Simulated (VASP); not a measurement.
# Si (P6_3/mmc) in VASP: notebook

The runs below take Si through single point, with PBE.

All numbers are computed with VASP 6.6.1; they aren't measurements. Logs are shortened: lines on timing, memory, paths and dates and some standing lists are left out, and cuts for length are marked.

### 1 The undisturbed crystal

The structure is hexagonal, space group P6_3/mmc (No. 194). Conventional cell: a = 3.832 Å, b = 3.832 Å, c = 6.341 Å, α = 90.00°, β = 90.00°, γ = 120.00°. Si (site symmetry 3m) has 4 Si at 2.35 to 2.37 Å as nearest neighbours.

The cell was built by a generator and needn't be a form met in nature.

### 2 Single point, PBE (epitaxial_xy strain -1.0%)

File INCAR:

```
SYSTEM = Si
ALGO = Normal ; EDIFF = 1E-7
ENCUT = 520 ; GGA = PE
ISIF = 2 ; ISMEAR = 0
LASPH = .True. ; LCHARG = .False.
LREAL = .False. ; LWAVE = .False.
NBANDS = 16 ; NELM = 80
PREC = Accurate ; SIGMA = 0.01
```

File KPOINTS:

```
k-points
0
Gamma
  6 6 2
  0 0 0
```

File POSCAR:

```
Si
1.0
    3.7938082634      0.0000000000      0.0000000000
   -1.8969041317      3.2855343332      0.0000000000
    0.0000000000      0.0000000000      6.3620883869
Si
4
Direct
    0.3333333333      0.6666666667      0.0014363250
    0.6666666667      0.3333333333      0.5014363250
    0.3333333333      0.6666666667      0.3735636750
    0.6666666667      0.3333333333      0.8735636750
```

Potentials or basis: VASP PAW PBE potentials, release 64 (Si).

On the command line:

```console
> cat potpaw_PBE.64/Si/POTCAR > POTCAR
> mpirun -np 1 vasp_std > vasp.out
```

OUTCAR:

```text
SYSTEM = Si
   EDIFF = 1E-7
   ENCUT = 520
   GGA = PE
   ISIF = 2
   ISMEAR = 0
   LASPH = .True.
   LREAL = .False.
   NELM = 80
   PREC = Accurate

 ion  position               nearest neighbor table
   1  0.333  0.667  0.001-   4 2.34   4 2.34   4 2.34   3 2.37
   2  0.667  0.333  0.501-   3 2.34   3 2.34   3 2.34   4 2.37
   3  0.333  0.667  0.374-   2 2.34   2 2.34   2 2.34   1 2.37
   4  0.667  0.333  0.874-   1 2.34   1 2.34   1 2.34   2 2.37

  LATTYP: Found a hexagonal cell.
 ALAT       =     3.7938082634
 C/A-ratio  =     1.6769662421

  Lattice vectors:

 A1 = (   3.7938082634,   0.0000000000,   0.0000000000)
 A2 = (  -1.8969041317,   3.2855343332,   0.0000000000)
 A3 = (   0.0000000000,   0.0000000000,   6.3620883869)

Analysis of symmetry for initial positions (statically):
=====================================================================
 Subroutine PRICEL returns:
 Original cell was already a primitive cell.

 Routine SETGRP: Setting up the symmetry group for a
 hexagonal supercell.

 Subroutine GETGRP returns: Found 24 space group operations
 (whereof  6 operations were pure point group operations)
 out of a pool of 24 trial point group operations.

The static configuration has the point symmetry C_3v.
 The point group associated with its full space group is D_6h.

Analysis of symmetry for dynamics (positions and initial velocities):
=====================================================================
 Subroutine PRICEL returns:
 Original cell was already a primitive cell.

 Routine SETGRP: Setting up the symmetry group for a
 hexagonal supercell.

 Subroutine GETGRP returns: Found 24 space group operations
 (whereof  6 operations were pure point group operations)
 out of a pool of 24 trial point group operations.

The dynamic configuration has the point symmetry C_3v.
 The point group associated with its full space group is D_6h.

 Subroutine INISYM returns: Found 24 space group operations
 (whereof  6 operations are pure point group operations),
 and found     1 'primitive' translations

----------------------------------------------------------------------------------------

                                     Primitive cell

  volume of cell :      79.3014

  direct lattice vectors                    reciprocal lattice vectors
     3.793808263  0.000000000  0.000000000     0.263587385  0.152182248  0.000000000
    -1.896904132  3.285534333  0.000000000     0.000000000  0.304364496  0.000000000
     0.000000000  0.000000000  6.362088387     0.000000000  0.000000000  0.157181092

  length of vectors
     3.793808263  3.793808263  6.362088387     0.304364496  0.304364496  0.157181092

  position of ions in fractional coordinates (direct lattice)
     0.333333333  0.666666667  0.001436325
     0.666666667  0.333333333  0.501436325
     0.333333333  0.666666667  0.373563675
     0.666666667  0.333333333  0.873563675

  ion indices of the primitive-cell ions
   primitive index   ion index
                 1           1
                 2           2
                 3           3
                 4           4

----------------------------------------------------------------------------------------

 KPOINTS: k-points

Automatic generation of k-mesh.
 Grid dimensions read from file:
 generate k-points for:    6    6    2

 Generating k-lattice:

  Cartesian coordinates                     Fractional coordinates (reciprocal lattice)
     0.043931231  0.025363708  0.000000000     0.166666667 -0.000000000  0.000000000
     0.000000000  0.050727416  0.000000000     0.000000000  0.166666667  0.000000000
     0.000000000  0.000000000  0.078590546     0.000000000  0.000000000  0.500000000

  Length of vectors
     0.050727416  0.050727416  0.078590546

  Shift w.r.t. Gamma in fractional coordinates (k-lattice)
     0.000000000  0.000000000  0.000000000

 Subroutine IBZKPT returns following result:
 ===========================================

 Found     14 irreducible k-points:

 Following reciprocal coordinates:
            Coordinates               Weight
  0.000000  0.000000  0.000000      1.000000
  0.166667 -0.000000  0.000000      6.000000
  0.333333  0.000000  0.000000      6.000000
  0.500000 -0.000000  0.000000      3.000000
  0.166667  0.166667  0.000000      6.000000
  0.333333  0.166667  0.000000     12.000000
  0.333333  0.333333  0.000000      2.000000
  0.000000  0.000000  0.500000      1.000000
  0.166667 -0.000000  0.500000      6.000000
  0.333333  0.000000  0.500000      6.000000
  0.500000 -0.000000  0.500000      3.000000
  0.166667  0.166667  0.500000      6.000000
  0.333333  0.166667  0.500000     12.000000
  0.333333  0.333333  0.500000      2.000000
   k-points           NKPTS =     14   k-points in BZ     NKDIM =     14   number of bands    NBANDS=     16
   number of dos      NEDOS =    301   number of ions     NIONS =      4
   total plane-waves  NPLWV =  37632
   dimension x,y,z NGX =    28 NGY =   28 NGZ =   48
   dimension x,y,z NGXF=    56 NGYF=   56 NGZF=   96
   ions per type =               4
   NGX,Y,Z   is equivalent  to a cutoff of  12.27, 12.27, 12.54 a.u.
   NGXF,Y,Z  is equivalent  to a cutoff of  24.54, 24.54, 25.09 a.u.
 SYSTEM =  Si
   PREC   = accura    normal or accurate (medium, high low for compatibility)
   ISTART =      0    job   : 0-new  1-cont  2-samecut
   ICHARG =      2    charge: 1-file 2-atom 10-const
   ISPIN  =      1    spin polarized calculation?
   LNONCOLLINEAR =      F non collinear calculations
   LSORBIT =      F    spin-orbit coupling
   LASPH  =      T    aspherical Exc in radial PAW
   ENCUT  =  520.0 eV  38.22 Ry    6.18 a.u.   7.05  7.05 11.83*2*pi/ulx,y,z
   NELM   =     80;   NELMIN=  2; NELMDL= -5     # of ELM steps
   EDIFF  = 0.1E-06   stopping-criterion for ELM
   LREAL  =      F    real-space projection
   EDIFFG = 0.1E-05   stopping-criterion for IOM
   NSW    =      0    number of steps for IOM
   IBRION =     -1    ionic relax: 0-MD 1-quasi-New 2-CG
   NFREE  =      0    steps in history (QN), initial steepest desc. (CG)
   ISIF   =      2    stress and relaxation
   ISYM   =      2    0-nonsym 1-usesym 2-fastsym
   POTIM  = 0.5000    time-step for ionic-motion
   TEBEG  =    0.0;   TEEND  =   0.0 temperature during run
   PSTRESS=    0.0 pullay stress
   NELECT =      16.0000    total number of electrons
   NUPDOWN=      -1.0000    fix difference up-down
   EMIN   =  10.00;   EMAX   =-10.00  energy-range for DOS
   EFERMI =   0.00;   METHOD = LEGACY
   ISMEAR =     0;   SIGMA  =   0.01  broadening in eV -4-tet -1-fermi 0-gaus
   EFERMI_NEDOS =   21; number of points for ismear=-14 and -15
   IALGO  =     38    algorithm
   IMIX   =      4    mixing-type and parameters
     AMIX     =   0.40;   BMIX     =  1.00
     AMIX_MAG =   1.60;   BMIX_MAG =  1.00
  volume/ion in A,a.u.               =      19.83       133.79
  Fermi-wavevector in a.u.,A,eV,Ry     =   0.960184  1.814485 12.543936  0.921953
  Thomas-Fermi vector in A             =   2.089446
   LORBIT       =      0    0 simple, 1 ext, 2 COOP (PROOUT), +10 PAW based schemes
   GGA     = PE    functional components
   LHFCALC =     F    Hartree Fock is set to
   AEXX    =    0.0000 exact exchange contribution
   IVDW    =     0    specifies the selected vdW correction
   LEPSILON=     F    determine dielectric tensor
   LRPA    =     F    only Hartree local field effects (RPA)
 non-spin polarized calculation
 Gauss-broadening in eV      SIGMA  =   0.01
  energy-cutoff  :      520.00
  volume of cell :       79.30
 maximum number of plane-waves:      2150
   NGX = 15   NGY = 15   NGZ = 23

 number of electron      15.9999999 magnetization

 Free energy of the ion-electron system (eV)
  ---------------------------------------------------
  ext. energy  EPLUGINS =         0.00000000
  ---------------------------------------------------
  free energy    TOTEN  =       -21.61852753 eV

  energy without entropy =      -21.61852753  energy(sigma->0) =      -21.61852753

 E-fermi :   6.3182     XC(G=0):  -9.4427

 val. band max:        6.2281345961   @ k =   0.0000   0.0000   0.0000
 cond. band min:       6.6518941655   @ k =   0.5000  -0.0000   0.0000
 fundamental gap:      0.4237595694
 Fermi energy:         6.3181989581

 k-point     1 :       0.0000    0.0000    0.0000
  band No.  band energies     occupation
      1      -6.1095      2.00000
      2      -3.8621      2.00000
      3      -1.1295      2.00000
      4       4.7438      2.00000
      5       4.7438      2.00000
      6       5.7381      2.00000
[... 8 lines left out ...]
     15      10.3920      0.00000
     16      12.1608      0.00000

 k-point     2 :       0.1667   -0.0000    0.0000
  band No.  band energies     occupation
      1      -5.7800      2.00000
      2      -3.5256      2.00000
      3      -0.9645      2.00000
      4       2.8300      2.00000
      5       4.1773      2.00000
      6       4.3608      2.00000
[... 8 lines left out ...]
     15      11.5541      0.00000
     16      11.9002      0.00000

 k-point     3 :       0.3333    0.0000    0.0000
  band No.  band energies     occupation
      1      -4.8384      2.00000
      2      -2.5553      2.00000
      3      -1.1810      2.00000
      4       1.2174      2.00000
      5       1.7628      2.00000
      6       3.4397      2.00000
[... 8 lines left out ...]
     15      13.3239      0.00000
     16      13.4245      0.00000
[... 172 lines left out ...]
 k-point    13 :       0.3333    0.1667    0.5000
  band No.  band energies     occupation
      1      -3.2819      2.00000
      2      -3.2819      2.00000
      3      -0.6902      2.00000
      4      -0.6902      2.00000
      5       2.5555      2.00000
      6       2.5555      2.00000
[... 8 lines left out ...]
     15      13.0998      0.00000
     16      13.0998      0.00000

 k-point    14 :       0.3333    0.3333    0.5000
  band No.  band energies     occupation
      1      -2.5879      2.00000
      2      -2.5879      2.00000
      3      -1.2657      2.00000
      4      -1.2657      2.00000
      5       1.6377      2.00000
      6       1.6377      2.00000
[... 8 lines left out ...]
     15      12.5572      0.00000
     16      12.5572      0.00000

------------------------ aborting loop because EDIFF is reached ----------------------------------------

  FORCE on cell =-STRESS in cart. coord.  units (eV):
  Direction    XX          YY          ZZ          XY          YZ          ZX
  --------------------------------------------------------------------------------------
  -------------------------------------------------------------------------------------
  Total        1.9141221      1.9141221      0.4636572     -0.0000000      0.0000000      0.0000000
  in kB       38.6722227     38.6722227      9.3675607     -0.0000000      0.0000000      0.0000000
  external PRESSURE =      28.9040020 kB  Pullay stress =       0.0000000 kB

 VOLUME and BASIS-vectors are now :
 -----------------------------------------------------------------------------
  energy-cutoff  :      520.00
  volume of cell :       79.30
      direct lattice vectors                 reciprocal lattice vectors
     3.793808263  0.000000000  0.000000000     0.263587385  0.152182248  0.000000000
    -1.896904132  3.285534333  0.000000000     0.000000000  0.304364496  0.000000000
     0.000000000  0.000000000  6.362088387     0.000000000  0.000000000  0.157181092

 POSITION                                       TOTAL-FORCE (eV/Angst)
 -----------------------------------------------------------------------------------
     -0.00000      2.19036      0.00914         0.000000      0.000000     -0.027451
      1.89690      1.09518      3.19018        -0.000000      0.000000     -0.027451
     -0.00000      2.19036      2.37665         0.000000      0.000000      0.027451
      1.89690      1.09518      5.55769        -0.000000      0.000000      0.027451
 -----------------------------------------------------------------------------------
    total drift:                               -0.000000      0.000000     -0.000000

  FREE ENERGIE OF THE ION-ELECTRON SYSTEM (eV)
  ---------------------------------------------------
  free  energy   TOTEN  =       -21.6185275346 eV

  energy  without entropy=      -21.6185275346  energy(sigma->0) =      -21.61852753
```

Run time: 25 s. Hardware: 1 thread of Intel Xeon Platinum 8259CL at 2.50GHz (Skylake/Cascade Lake), shared host; peak memory 0.17 GiB.

What came out:

```
Free energy            : -21.6185 eV
Pressure               : 2.9 GPa
Largest force          : 0.027 eV/Å
Band gap on the k mesh : 0.42 eV, indirect (least direct gap 1.21 eV)
```

Forces on the atoms (eV/Å):
```
Si   0.000  0.000 -0.027
Si   0.000  0.000 -0.027
Si   0.000  0.000  0.027
Si   0.000  0.000  0.027
```

Levels at points of the mesh, in eV from the valence-band top:
| k point | band 6 | band 7 | band 8 | band 9 | band 10 | band 11 |
| --- | --- | --- | --- | --- | --- | --- |
| (0.00, 0.00, 0.00) | -0.49 | 0.00 | 0.00 | 1.21 | 2.03 | 2.03 |
| (0.50, 0.00, 0.00) | -3.09 | -3.07 | -1.49 | 0.42 | 2.33 | 2.85 |
| (0.00, 0.00, 0.50) | -0.90 | -0.90 | -0.90 | 1.95 | 1.95 | 2.99 |
| (0.50, 0.00, 0.50) | -2.59 | -2.44 | -2.44 | 0.86 | 0.86 | 1.57 |

Caveat: the k mesh is coarse (spacing up to 0.49 Å⁻¹), so the values aren't converged. A k mesh can miss the band edges.

(Part 1 of 3 ends here.)
